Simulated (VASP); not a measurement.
Output of a VASP run:

OSZICAR:
```
       N       E                     dE             d eps       ncg     rms          rms(c)
DAV:   1     0.364080405690E+02    0.36408E+02   -0.61432E+03  3206   0.125E+03
DAV:   2    -0.890603191840E+01   -0.45314E+02   -0.44293E+02  3366   0.222E+02
DAV:   3    -0.101382874396E+02   -0.12323E+01   -0.12301E+01  4051   0.352E+01
DAV:   4    -0.101524099088E+02   -0.14122E-01   -0.14118E-01  4169   0.358E+00
DAV:   5    -0.101524734419E+02   -0.63533E-04   -0.63533E-04  4105   0.175E-01    0.454E+00
DAV:   6    -0.963199132118E+01    0.52048E+00   -0.28442E+00  3146   0.131E+01    0.143E+00
DAV:   7    -0.963577163206E+01   -0.37803E-02   -0.19209E-02  3891   0.158E+00    0.866E-01
DAV:   8    -0.964244252979E+01   -0.66709E-02   -0.17103E-02  4304   0.176E+00    0.105E-01
DAV:   9    -0.964252488940E+01   -0.82360E-04   -0.84206E-04  3375   0.326E-01    0.435E-02
DAV:  10    -0.964260467039E+01   -0.79781E-04   -0.16401E-04  3399   0.123E-01    0.614E-03
DAV:  11    -0.964260581673E+01   -0.11463E-05   -0.20310E-06  4225   0.195E-02    0.180E-03
DAV:  12    -0.964260582097E+01   -0.42377E-08   -0.53521E-07  3384   0.868E-03
   1 F= -.96426058E+01 E0= -.96426058E+01  d E =-.686633E-17
```

**OUTCAR**
```
------------------------ aborting loop because EDIFF is reached ----------------------------------------
  FORCE on cell =-STRESS in cart. coord.  units (eV):
  Direction    XX          YY          ZZ          XY          YZ          ZX
  --------------------------------------------------------------------------------------
  Total       -0.0144682     -0.0144682     -0.0155454      0.0634516      0.0000000      0.0000000
  in kB       -1.3901652     -1.3901652     -1.4936673      6.0967026      0.0000000      0.0000000
  external PRESSURE =      -1.4246659 kB  Pullay stress =       0.0000000 kB
  volume of cell :       16.67
      direct lattice vectors                 reciprocal lattice vectors
    -0.010138716  2.027743114  2.027743114    -0.245352794  0.245352794  0.246579558
     2.027743114 -0.010138716  2.027743114     0.245352794 -0.245352794  0.246579558
     2.017604399  2.017604399  0.000000000     0.247818651  0.247818651 -0.246579558
  FREE ENERGIE OF THE ION-ELECTRON SYSTEM (eV)
  ---------------------------------------------------
  free  energy   TOTEN  =        -9.6426058210 eV

  energy  without entropy=       -9.6426058210  energy(sigma->0) =       -9.64260582
```
(Selected blocks of OUTCAR.)

**POSCAR**
```
LiF
1
   -0.0101387156     2.0277431141     2.0277431141
    2.0277431141    -0.0101387156     2.0277431141
    2.0176043986     2.0176043986     0.0000000000
Li F
1 1
Direct
  0.0000000000   0.0000000000   0.0000000000
  0.5000000000   0.5000000000   0.5000000000
```

Reconstruct the remaining input files.

One answer among several that fit: the input of the run itself, PBE GGA, plane waves, VASP's PBE PAW potentials (set 64).

**KPOINTS**
```
Automatic mesh
0
Gamma
10 10 10
0 0 0
```

INCAR:
```
SYSTEM = LiF
PREC = Accurate
ENCUT = 600
EDIFF = 1E-7
NELM = 100
ALGO = Normal
LREAL = .FALSE.
LASPH = .TRUE.
ISMEAR = 0
SIGMA = 0.05
GGA = PE
LWAVE = .FALSE.
LCHARG = .FALSE.
ISIF = 2
```

POTCAR, in this order: Li_sv F (PBE.64 set). Program: vasp_std.

The compound is LiF in the rock salt structure. This cell was strained or had an atom moved on purpose.
